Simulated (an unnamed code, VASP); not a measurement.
# SnO in two plane-wave programs, part 2 of 2

One calculation is typed for both programs; each brings its own data sets and cutoff. How far apart do they land? The cell is generated by rule, not measured, and may not be a known phase. The cell is taken from a series of runs on this material, whose earlier steps may have relaxed or scaled it; both programs get it as it stands.

VASP 6.6.1 and the unnamed code.

So far. Step 2 (unnamed code: single point, PBEsol): The run ends at a pressure of 12.47 GPa, with forces up to 0.77 eV/Å. Step 5 (VASP: single point, PBEsol): The run ends at a pressure of -0.03 GPa, with forces up to 0.17 eV/Å.

The structure was built from a prototype and need not be the compound's stable phase.

## (6) the unnamed code: single point, PBEsol

Level of this step: the unnamed code beside VASP: Kohn-Sham DFT, plane waves, PBEsol (unnamed code).

The same cell, functional, mesh and smearing now go to the unnamed code, which takes its cutoff from its data sets.

The cell is taken from a series of runs on this material, whose earlier steps may have relaxed or scaled it; both programs get it as it stands.

Input file input.yaml:

```yaml
crystal:
  lattice:
    - [3.0805550157, 0.0, 0.0]
    - [0.0, 3.0805550157, 0.0]
    - [0.0, 0.0, 3.0805550157]
  atoms:
    - { symbol: Sn, position: [0.0, 0.001749994, 0.0] }
    - { symbol: O, position: [0.5, 0.4870153268, 0.5] }
kpoints:
  mp_grid: { grid: [12, 12, 12] }
hamiltonian:
  xc: pbesol
scf:
  occupations: { method: methfessel_paxton, width: 0.15 }
output:
  forces: true
  stress: true
  eigenvalues: true
```

Started as:

```console
> dft run input.yaml --threads 4 --pin off --max-ram 7168MiB --backend cpu --events-out ev --progress --plain --runs-dir out
```

Numbers of over 12 decimals in the logs are rounded to 6 here.

The log of the run:

```text
[...]
Crystal: 2 atoms, lattice volume = 29.234 Å³
Basis set: ecut = 420 eV, 587 PW (Γ), exchange–correlation on 48×48×48 points (8 copies of the dense FFT grid, shifted against one another)
Bands: 14, of which v1, the nominal top of the filled ones, is band 10 counted from 1 (9 counted from 0)
Symmetry: 8 space group operations
[...]
k-points: 196 of 1728 (time reversal used)
[...]
--- Band table (eV; the first three rows and the last of 196) ---
  k-point 0: bands = [... 6 lower, 4.4657, 9.2755, 9.2755, 9.2831, 19.8035, 19.9626, 20.2400, 20.2400]
  k-point 1: bands = [... 6 lower, 4.3609, 9.3051, 9.3242, 9.3325, 18.5203, 19.8838, 20.1940, 20.3541]
  k-point 2: bands = [... 6 lower, 4.0689, 9.4124, 9.4596, 9.4695, 16.9694, 19.9344, 20.0532, 20.4167]
  k-point 195: bands = [... 6 lower, 8.4294, 8.4294, 8.4429, 10.8764, 11.8227, 11.8363, 11.8363, 24.4892]
[key lines of the parts left out:]
SCF converged after 6 iterations
Free energy (F): -6509.221352 eV
Fermi energy:    12.045588 eV
P = ⅓ Tr σ = 0.0231 GPa (0.231 kbar)
```

Run time: 1.6 s. Hardware: 4 threads of Arm Neoverse V2, shared host.

The run ends at a pressure of 0.02 GPa, with forces up to 0.17 eV/Å.

## (7) Side by side

Compared:

```csv
quantity,unnamed code,VASP,difference
pressure (GPa),0.02,-0.03,+0.05
```

Forces (eV/Å; atoms numbered as in POSCAR):

```csv
atom,"unnamed code x, y, z","VASP x, y, z"
Sn1,"0.000, 0.169, 0.000","0.000, 0.165, 0.000"
O2,"0.000, -0.169, 0.000","0.000, -0.165, 0.000"
```

The forces differ by 2.0 meV/Å r.m.s., which is 2.1 % of the r.m.s. force of 0.10 eV/Å (both taken over all components).

## (8) VASP: single point, PBEsol

A single point gives forces, pressure and levels at one fixed geometry, so differences don't come from the geometry; what else differs is listed under the comparison.

Input file INCAR:

```
SYSTEM = SnO
PREC = Accurate
ENCUT = 600
EDIFF = 1E-06
NELM = 120
ISMEAR = 1
SIGMA = 0.15
LREAL = .FALSE.
ALGO = Normal
GGA = PS
NBANDS = 16
LORBIT = 11
LWAVE = .FALSE.
LCHARG = .FALSE.
ISIF = 2
LASPH = .TRUE.
GGA_COMPAT = .FALSE.
```

Input file POSCAR:

```
SnO
1.0
    3.0805550157      0.0000000000      0.0000000000
    0.0000000000      3.0805550157      0.0000000000
    0.0000000000      0.0000000000      3.0805550157
Sn O
1 1
Direct
    0.0000000000      0.0034999880      0.0000000000
    0.5000000000      0.4740306537      0.5000000000
```

Input file KPOINTS:

```
Automatic mesh
0
Gamma
12 12 12
0 0 0
```

PAW data sets: Sn_d and O (PBE family, release 64).

Started as:

```console
> mpirun -np 1 vasp_std
```

The log of the run:

```text
[... set-up lines as in an earlier step ...]
 entering main loop
       N       E                     dE             d eps       ncg     rms          rms(c)
DAV:   1     0.147819363248E+03    0.14782E+03   -0.11393E+04  6536   0.214E+03
DAV:   2    -0.428674163382E+00   -0.14825E+03   -0.14241E+03  7264   0.444E+02
DAV:   3    -0.120288526836E+02   -0.11600E+02   -0.11544E+02  7128   0.103E+02
DAV:   4    -0.122517565133E+02   -0.22290E+00   -0.22287E+00  7712   0.152E+01
[...]
DAV:  11    -0.106512991518E+02    0.31557E-05   -0.11218E-04  8104   0.180E-01    0.218E-02
DAV:  12    -0.106512909377E+02    0.82141E-05   -0.20063E-05  7896   0.617E-02    0.251E-03
DAV:  13    -0.106512910585E+02   -0.12081E-06   -0.14471E-06  4664   0.115E-02
   1 F= -.10651291E+02 E0= -.10651250E+02  d E =-.122862E-03
```

Hardware: 1 MPI rank of Intel Xeon Platinum 8259CL at 2.50GHz (Skylake/Cascade Lake), shared host.

Parts of OUTCAR (step 8):

```text
  Total       -0.0045675      0.0340086     -0.0045675      0.0000000     -0.0000000     -0.0000000
  in kB       -0.2503249      1.8638577     -0.2503249      0.0000000     -0.0000000     -0.0000000
  external PRESSURE =       0.4544026 kB  Pullay stress =       0.0000000 kB

 POSITION                                       TOTAL-FORCE (eV/Angst)
 -----------------------------------------------------------------------------------
      0.00000      0.01078      0.00000        -0.000000      0.325080     -0.000000
      1.54028      1.46028      1.54028         0.000000     -0.325080      0.000000
 -----------------------------------------------------------------------------------
    total drift:                               -0.000000      0.000453      0.000002

  FREE ENERGIE OF THE ION-ELECTRON SYSTEM (eV)
  ---------------------------------------------------
  free  energy   TOTEN  =       -10.6512910585 eV

  energy  without entropy=      -10.6511681965  energy(sigma->0) =      -10.65125010

[... 2 parts as in an earlier step ...]

[... 1 further part left out ...]
[key lines of the parts left out:]
E-fermi :   8.6645
```

The run ends at a pressure of 0.05 GPa, with forces up to 0.33 eV/Å.

## (9) the unnamed code: single point, PBEsol

The same cell, functional, mesh and smearing now go to the unnamed code, which takes its cutoff from its data sets.

The cell is taken from a series of runs on this material, whose earlier steps may have relaxed or scaled it; both programs get it as it stands.

input.yaml, the sections that differ from step 6:

```yaml
crystal:
  lattice:
    - [3.0805550157, 0.0, 0.0]
    - [0.0, 3.0805550157, 0.0]
    - [0.0, 0.0, 3.0805550157]
  atoms:
    - { symbol: Sn, position: [0.0, 0.003499988, 0.0] }
    - { symbol: O, position: [0.5, 0.4740306537, 0.5] }
# kpoints, hamiltonian, scf, output: as in step 6
```

Started as:

```console
> dft run input.yaml --threads 4 --pin off --max-ram 7168MiB --backend cpu --events-out ev --progress --plain --runs-dir out
```

The log of the run:

```text
[...]
Crystal: 2 atoms, lattice volume = 29.234 Å³
Basis set: ecut = 420 eV, 587 PW (Γ), exchange–correlation on 48×48×48 points (8 copies of the dense FFT grid, shifted against one another)
Bands: 14, of which v1, the nominal top of the filled ones, is band 10 counted from 1 (9 counted from 0)
Symmetry: 8 space group operations
[...]
k-points: 196 of 1728 (time reversal used)
[...]
--- Band table (eV; the first three rows and the last of 196) ---
  k-point 0: bands = [... 6 lower, 4.4731, 9.2608, 9.2608, 9.2909, 19.5632, 19.9614, 20.2504, 20.2504]
  k-point 1: bands = [... 6 lower, 4.3672, 9.2899, 9.3096, 9.3409, 18.5188, 19.6720, 20.2034, 20.5678]
  k-point 2: bands = [... 6 lower, 4.0725, 9.3944, 9.4452, 9.4807, 16.9773, 19.7502, 20.0601, 20.6138]
  k-point 195: bands = [... 6 lower, 8.3903, 8.3903, 8.4433, 10.8740, 11.8265, 11.8805, 11.8805, 24.4709]
[key lines of the parts left out:]
SCF converged after 6 iterations
Free energy (F): -6509.232757 eV
Fermi energy:    12.053890 eV
P = ⅓ Tr σ = 0.0948 GPa (0.948 kbar)
```

Elapsed: 1.6 s, on 4 threads of Arm Neoverse V2, shared host.

The run ends at a pressure of 0.09 GPa, with forces up to 0.33 eV/Å.

## (10) Side by side

Compared:

```csv
quantity,unnamed code,VASP,difference
pressure (GPa),0.09,0.05,+0.05
```

Forces (eV/Å; atoms numbered as in POSCAR):

```csv
atom,"unnamed code x, y, z","VASP x, y, z"
Sn1,"0.000, 0.332, 0.000","0.000, 0.325, 0.000"
O2,"0.000, -0.332, 0.000","0.000, -0.325, 0.000"
```

The forces differ by 4.0 meV/Å r.m.s., which is 2.1 % of the r.m.s. force of 0.19 eV/Å (both taken over all components).

## (11) Outcome

| Item | Value |
| --- | --- |
| r.m.s. force difference (single point, PBEsol) | 8.1 % of the r.m.s. force |
| r.m.s. force difference (single point, PBEsol) | 2.0 meV/Å |
| r.m.s. force difference (single point, PBEsol) | 4.0 meV/Å |

**Reading.** The r.m.s. force difference is 8.1 % of the r.m.s. force (single point, PBEsol), beyond the 3 % picked in this series as the mark of a large difference. No further run was made for the single point, PBEsol pair, so its cause stays open. 5 further runs on this material are not shown. Differences of this kind measure data sets and numerical settings, not the functional's error against experiment.

[Lines on the potential files, build, host, timing and source positions are cut from VASP's logs without a mark.]

[Logs are printed without paths, hosts, clocks, repeated set-up lines and the standing remarks that a program may print on its own settings, such as how far it seeks lower states.]

[Hosts, paths, dates, database ids (printed as entryN), source tags and the programs' standing remarks are cut or masked in the printed files.]
